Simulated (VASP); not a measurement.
# Li2GaSb (P6/mmm) in VASP: single point with PBE

Aim: the single point of Li2GaSb with PBE.

Program: VASP 6.6.1. These are calculated values, not measurements. Logs are shortened: lines on timing, memory, paths and dates and some standing lists are left out, and cuts for length are marked.

### Step 1. The cell of the first run

It takes space group P6/mmm (No. 191, hexagonal). The conventional cell has a = 4.840 Å, b = 4.840 Å, c = 5.151 Å, α = 90.00°, β = 90.00°, γ = 120.00°. Within 3.9 Å of Li (site symmetry -6m2) lie 3 Li at 2.79 Å and 3 Ga at 2.79 Å and 6 Sb at 3.80 Å. Within 3.4 Å of Ga (site symmetry 6/mmm) lie 2 Sb at 2.58 Å and 6 Li at 2.79 Å. Sb (site symmetry 6/mmm) has 2 Ga at 2.58 Å within 3.4 Å.

The cell was generated, and may not be a known phase.

### Step 2. Single point, PBE

File INCAR:

```
SYSTEM = Li2GaSb
PREC = Accurate ; ENCUT = 520
EDIFF = 1E-6 ; ISMEAR = 0
SIGMA = 0.1 ; LREAL = .FALSE.
LASPH = .TRUE. ; NELM = 100
ALGO = Normal ; ISIF = 2
LWAVE = .FALSE. ; LCHARG = .FALSE.
GGA = PE ; NBANDS = 20
```

File KPOINTS:

```
regular mesh
0
G
  12 12 10
  0 0 0
```

File POSCAR:

```
Li2GaSb
1.0
    4.8401802581      0.0000000000      0.0000000000
   -2.4200901291      4.1917190624      0.0000000000
    0.0000000000      0.0000000000      5.1510183782
Li Ga Sb
2 1 1
Direct
    0.3333333333      0.6666666667      0.0000000000
    0.6666666667      0.3333333333      0.0000000000
    0.0000000000      0.0000000000      0.0000000000
    0.0000000000      0.0000000000      0.5000000000
```

Potentials or basis: VASP PAW PBE potentials, release 64 (Li_sv, Ga_d, Sb).

Started as:

```bash
$ cat potpaw_PBE.64/Li_sv/POTCAR potpaw_PBE.64/Ga_d/POTCAR potpaw_PBE.64/Sb/POTCAR > POTCAR
$ mpirun -np 1 vasp_std > vasp.out
```

OUTCAR:

```text
SYSTEM = Li2GaSb
   PREC = Accurate
   ENCUT = 520
   EDIFF = 1E-6
   ISMEAR = 0
   LREAL = .FALSE.
   LASPH = .TRUE.
   NELM = 100
   ISIF = 2
   GGA = PE

 ion  position               nearest neighbor table
   1  0.333  0.667  0.000-
   2  0.667  0.333  0.000-
   3  0.000  0.000  0.000-   4 2.58   4 2.58
   4  0.000  0.000  0.500-   3 2.58   3 2.58

  LATTYP: Found a hexagonal cell.
 ALAT       =     4.8401802581
 C/A-ratio  =     1.0642203603

  Lattice vectors:

 A1 = (   4.8401802581,   0.0000000000,   0.0000000000)
 A2 = (  -2.4200901291,   4.1917190624,   0.0000000000)
 A3 = (   0.0000000000,   0.0000000000,   5.1510183782)

Analysis of symmetry for initial positions (statically):
=====================================================================
 Subroutine PRICEL returns:
 Original cell was already a primitive cell.

 Routine SETGRP: Setting up the symmetry group for a
 hexagonal supercell.

 Subroutine GETGRP returns: Found 24 space group operations
 (whereof 24 operations were pure point group operations)
 out of a pool of 24 trial point group operations.

The static configuration has the point symmetry D_6h.

Analysis of symmetry for dynamics (positions and initial velocities):
=====================================================================
 Subroutine PRICEL returns:
 Original cell was already a primitive cell.

 Routine SETGRP: Setting up the symmetry group for a
 hexagonal supercell.

 Subroutine GETGRP returns: Found 24 space group operations
 (whereof 24 operations were pure point group operations)
 out of a pool of 24 trial point group operations.

The dynamic configuration has the point symmetry D_6h.

 Subroutine INISYM returns: Found 24 space group operations
 (whereof 24 operations are pure point group operations),
 and found     1 'primitive' translations

----------------------------------------------------------------------------------------

                                     Primitive cell

  volume of cell :     104.5073

  direct lattice vectors                    reciprocal lattice vectors
     4.840180258  0.000000000  0.000000000     0.206603876  0.119282803  0.000000000
    -2.420090129  4.191719062  0.000000000     0.000000000  0.238565606  0.000000000
     0.000000000  0.000000000  5.151018378     0.000000000  0.000000000  0.194136368

  length of vectors
     4.840180258  4.840180258  5.151018378     0.238565606  0.238565606  0.194136368

  position of ions in fractional coordinates (direct lattice)
     0.333333333  0.666666667  0.000000000
     0.666666667  0.333333333  0.000000000
     0.000000000  0.000000000  0.000000000
     0.000000000  0.000000000  0.500000000

  ion indices of the primitive-cell ions
   primitive index   ion index
                 1           1
                 2           2
                 3           3
                 4           4

----------------------------------------------------------------------------------------

 KPOINTS: regular mesh

Automatic generation of k-mesh.
 Grid dimensions read from file:
 generate k-points for:   12   12   10

 Generating k-lattice:

  Cartesian coordinates                     Fractional coordinates (reciprocal lattice)
     0.017216990  0.009940234  0.000000000     0.083333333  0.000000000  0.000000000
     0.000000000  0.019880467  0.000000000     0.000000000  0.083333333  0.000000000
     0.000000000  0.000000000  0.019413637     0.000000000  0.000000000  0.100000000

  Length of vectors
     0.019880467  0.019880467  0.019413637

  Shift w.r.t. Gamma in fractional coordinates (k-lattice)
     0.000000000  0.000000000  0.000000000

 Subroutine IBZKPT returns following result:
 ===========================================

 Found    114 irreducible k-points:

 Following reciprocal coordinates:
            Coordinates               Weight
  0.000000  0.000000  0.000000      1.000000
  0.083333  0.000000  0.000000      6.000000
  0.166667 -0.000000  0.000000      6.000000
  0.250000  0.000000  0.000000      6.000000
  0.333333 -0.000000  0.000000      6.000000
  0.416667 -0.000000  0.000000      6.000000
[... 16 lines left out ...]
  0.250000  0.000000  0.100000     12.000000
  0.333333 -0.000000  0.100000     12.000000
 [... further k-points ...]
   k-points           NKPTS =    114   k-points in BZ     NKDIM =    114   number of bands    NBANDS=     20
   number of dos      NEDOS =    301   number of ions     NIONS =      4
   total plane-waves  NPLWV =  51840
   dimension x,y,z NGX =    36 NGY =   36 NGZ =   40
   dimension x,y,z NGXF=    72 NGYF=   72 NGZF=   80
   ions per type =               2   1   1
   NGX,Y,Z   is equivalent  to a cutoff of  12.36, 12.36, 12.91 a.u.
   NGXF,Y,Z  is equivalent  to a cutoff of  24.73, 24.73, 25.82 a.u.
 SYSTEM =  Li2GaSb
   PREC   = accura    normal or accurate (medium, high low for compatibility)
   ISTART =      0    job   : 0-new  1-cont  2-samecut
   ICHARG =      2    charge: 1-file 2-atom 10-const
   ISPIN  =      1    spin polarized calculation?
   LNONCOLLINEAR =      F non collinear calculations
   LSORBIT =      F    spin-orbit coupling
   LASPH  =      T    aspherical Exc in radial PAW
   ENCUT  =  520.0 eV  38.22 Ry    6.18 a.u.   9.00  9.00  9.58*2*pi/ulx,y,z
   NELM   =    100;   NELMIN=  2; NELMDL= -5     # of ELM steps
   EDIFF  = 0.1E-05   stopping-criterion for ELM
   LREAL  =      F    real-space projection
   EDIFFG = 0.1E-04   stopping-criterion for IOM
   NSW    =      0    number of steps for IOM
   IBRION =     -1    ionic relax: 0-MD 1-quasi-New 2-CG
   NFREE  =      0    steps in history (QN), initial steepest desc. (CG)
   ISIF   =      2    stress and relaxation
   ISYM   =      2    0-nonsym 1-usesym 2-fastsym
   POTIM  = 0.5000    time-step for ionic-motion
   TEBEG  =    0.0;   TEEND  =   0.0 temperature during run
   PSTRESS=    0.0 pullay stress
   NELECT =      24.0000    total number of electrons
   NUPDOWN=      -1.0000    fix difference up-down
   EMIN   =  10.00;   EMAX   =-10.00  energy-range for DOS
   EFERMI =   0.00;   METHOD = LEGACY
   ISMEAR =     0;   SIGMA  =   0.10  broadening in eV -4-tet -1-fermi 0-gaus
   EFERMI_NEDOS =   21; number of points for ismear=-14 and -15
   IALGO  =     38    algorithm
   IMIX   =      4    mixing-type and parameters
     AMIX     =   0.40;   BMIX     =  1.00
     AMIX_MAG =   1.60;   BMIX_MAG =  1.00
  volume/ion in A,a.u.               =      26.13       176.31
  Fermi-wavevector in a.u.,A,eV,Ry     =   1.002528  1.894502 13.674691  1.005061
  Thomas-Fermi vector in A             =   2.135021
   LORBIT       =      0    0 simple, 1 ext, 2 COOP (PROOUT), +10 PAW based schemes
   GGA     = PE    functional components
   LHFCALC =     F    Hartree Fock is set to
   AEXX    =    0.0000 exact exchange contribution
   IVDW    =     0    specifies the selected vdW correction
   LEPSILON=     F    determine dielectric tensor
   LRPA    =     F    only Hartree local field effects (RPA)
 non-spin polarized calculation
 Gauss-broadening in eV      SIGMA  =   0.10
  energy-cutoff  :      520.00
  volume of cell :      104.51
 maximum number of plane-waves:      2839
 NGX is ok and might be reduce to    36
   NGX = 17   NGY = 17   NGZ = 19

 number of electron      24.0000003 magnetization

 Free energy of the ion-electron system (eV)
  ---------------------------------------------------
  ext. energy  EPLUGINS =         0.00000000
  ---------------------------------------------------
  free energy    TOTEN  =       -10.70398018 eV

  energy without entropy =      -10.69985469  energy(sigma->0) =      -10.70191743

 E-fermi :   2.4385     XC(G=0):  -7.9826

 val. band max:        2.3967304076   @ k =   0.2500   0.0000   0.5000
 cond. band min:       2.5034014640   @ k =   0.2500   0.1667   0.4000
 fundamental gap:      0.1066710564
 Fermi energy:         2.4385220366

 k-point     1 :       0.0000    0.0000    0.0000
  band No.  band energies     occupation
      1     -44.3306      2.00000
      2     -44.3066      2.00000
      3     -12.3583      2.00000
      4     -12.2080      2.00000
      5     -12.2080      2.00000
      6     -12.1698      2.00000
[... 12 lines left out ...]
     19       9.3045      0.00000
     20      10.1093      0.00000

 k-point     2 :       0.0833    0.0000    0.0000
  band No.  band energies     occupation
      1     -44.3303      2.00000
      2     -44.3070      2.00000
      3     -12.3582      2.00000
      4     -12.2081      2.00000
      5     -12.2080      2.00000
      6     -12.1696      2.00000
[... 12 lines left out ...]
     19       9.3323      0.00000
     20       9.9805      0.00000

 k-point     3 :       0.1667   -0.0000    0.0000
  band No.  band energies     occupation
      1     -44.3292      2.00000
      2     -44.3080      2.00000
      3     -12.3580      2.00000
      4     -12.2084      2.00000
      5     -12.2081      2.00000
      6     -12.1691      2.00000
[... 12 lines left out ...]
     19       9.4867      0.00000
     20       9.6056      0.00000

 k-point     4 :       0.2500    0.0000    0.0000
  band No.  band energies     occupation
      1     -44.3275      2.00000
      2     -44.3096      2.00000
      3     -12.3577      2.00000
      4     -12.2088      2.00000
      5     -12.2082      2.00000
      6     -12.1684      2.00000
[... 12 lines left out ...]
     19       9.0202      0.00000
     20       9.4268      0.00000

 k-point     5 :       0.3333   -0.0000    0.0000
  band No.  band energies     occupation
      1     -44.3255      2.00000
      2     -44.3116      2.00000
      3     -12.3574      2.00000
      4     -12.2093      2.00000
      5     -12.2083      2.00000
      6     -12.1677      2.00000
[... 12 lines left out ...]
     19       8.5913      0.00000
     20       9.2061      0.00000

 k-point     6 :       0.4167   -0.0000    0.0000
  band No.  band energies     occupation
      1     -44.3236      2.00000
      2     -44.3136      2.00000
      3     -12.3571      2.00000
      4     -12.2096      2.00000
      5     -12.2083      2.00000
      6     -12.1672      2.00000
[... 12 lines left out ...]
     19       9.0707      0.00000
     20       9.2497      0.00000

 k-point     7 :       0.5000    0.0000    0.0000
  band No.  band energies     occupation
      1     -44.3226      2.00000
      2     -44.3146      2.00000
      3     -12.3571      2.00000
      4     -12.2097      2.00000
      5     -12.2084      2.00000
      6     -12.1670      2.00000
[... 12 lines left out ...]
     19       9.7868      0.00000
     20       9.9919      0.00000
[... 277 lines left out ...]
 k-point    20 :       0.0000    0.0000    0.1000
  band No.  band energies     occupation
      1     -44.3306      2.00000
      2     -44.3066      2.00000
      3     -12.3562      2.00000
      4     -12.2085      2.00000
      5     -12.2085      2.00000
      6     -12.1698      2.00000
[... 12 lines left out ...]
     19       9.2849      0.00000
     20      10.4482      0.00000

 k-point    21 :       0.0833    0.0000    0.1000
  band No.  band energies     occupation
      1     -44.3303      2.00000
      2     -44.3069      2.00000
      3     -12.3561      2.00000
      4     -12.2086      2.00000
      5     -12.2085      2.00000
      6     -12.1696      2.00000
[... 12 lines left out ...]
     19       9.2174      0.00000
     20      10.2429      0.00000

 k-point    22 :       0.1667   -0.0000    0.1000
  band No.  band energies     occupation
      1     -44.3292      2.00000
      2     -44.3080      2.00000
      3     -12.3559      2.00000
      4     -12.2089      2.00000
      5     -12.2086      2.00000
      6     -12.1691      2.00000
[... 12 lines left out ...]
     19       9.0179      0.00000
     20      10.0256      0.00000

 k-point    23 :       0.2500    0.0000    0.1000
  band No.  band energies     occupation
      1     -44.3276      2.00000
      2     -44.3096      2.00000
      3     -12.3556      2.00000
      4     -12.2094      2.00000
      5     -12.2087      2.00000
      6     -12.1684      2.00000
[... 12 lines left out ...]
     19       8.6170      0.00000
     20       9.7700      0.00000

 k-point    24 :       0.3333   -0.0000    0.1000
  band No.  band energies     occupation
      1     -44.3255      2.00000
      2     -44.3116      2.00000
      3     -12.3553      2.00000
      4     -12.2098      2.00000
      5     -12.2088      2.00000
      6     -12.1677      2.00000
[... 12 lines left out ...]
     19       8.2854      0.00000
     20       9.5692      0.00000

 [... further k-points ...]

------------------------ aborting loop because EDIFF is reached ----------------------------------------

  FORCE on cell =-STRESS in cart. coord.  units (eV):
  Direction    XX          YY          ZZ          XY          YZ          ZX
  --------------------------------------------------------------------------------------
  -------------------------------------------------------------------------------------
  Total       -0.0183273     -0.0183273      0.0138426      0.0000000     -0.0000000      0.0000000
  in kB       -0.2809718     -0.2809718      0.2122178      0.0000000     -0.0000000      0.0000000
  external PRESSURE =      -0.1165753 kB  Pullay stress =       0.0000000 kB

 VOLUME and BASIS-vectors are now :
 -----------------------------------------------------------------------------
  energy-cutoff  :      520.00
  volume of cell :      104.51
      direct lattice vectors                 reciprocal lattice vectors
     4.840180258  0.000000000  0.000000000     0.206603876  0.119282803  0.000000000
    -2.420090129  4.191719062  0.000000000     0.000000000  0.238565606  0.000000000
     0.000000000  0.000000000  5.151018378     0.000000000  0.000000000  0.194136368

 POSITION                                       TOTAL-FORCE (eV/Angst)
 -----------------------------------------------------------------------------------
     -0.00000      2.79448      0.00000        -0.000000      0.000000      0.000000
      2.42009      1.39724      0.00000         0.000000     -0.000000      0.000000
      0.00000      0.00000      0.00000         0.000000      0.000000      0.000000
      0.00000      0.00000      2.57551         0.000000      0.000000      0.000000
 -----------------------------------------------------------------------------------
    total drift:                               -0.000000      0.000000      0.000000

  FREE ENERGIE OF THE ION-ELECTRON SYSTEM (eV)
  ---------------------------------------------------
  free  energy   TOTEN  =       -10.7039801764 eV

  energy  without entropy=      -10.6998546882  energy(sigma->0) =      -10.70191743
```

Wall time 96 s (1 thread of Intel Xeon 6975P-C (Granite Rapids), shared host); peak memory 0.39 GiB.

Results:

```
Free energy            : -10.7040 eV
Band gap on the k mesh : zero (bands 12 and 13 overlap by 2.55 eV)
```

Levels at points of the mesh, in eV from the Fermi level:
```
           k point  band 9  band 10  band 11  band 12  band 13  band 14  band 15  band 16
(0.00, 0.00, 0.00)   -3.67    -3.46    -0.96    -0.96     1.91     2.83     2.83     3.37
(0.50, 0.00, 0.00)   -3.35    -3.22    -3.08    -1.75     1.53     2.20     2.40     2.93
(0.00, 0.00, 0.50)   -7.16     0.22     0.22     0.90     0.90     2.33     2.60     3.20
(0.50, 0.00, 0.50)   -6.83    -1.98    -1.65    -0.35    -0.27     2.73     3.25     4.30
```

Caveat: the cutoff is under 1.25 times the usual one of these potentials, so pressure, stress and relaxed cells hold a basis-set (Pulay) error; spin-orbit coupling is left out, which moves the levels of the heavy elements.

The gap in the log of VASP goes by the Fermi energy; the results here count the filled bands.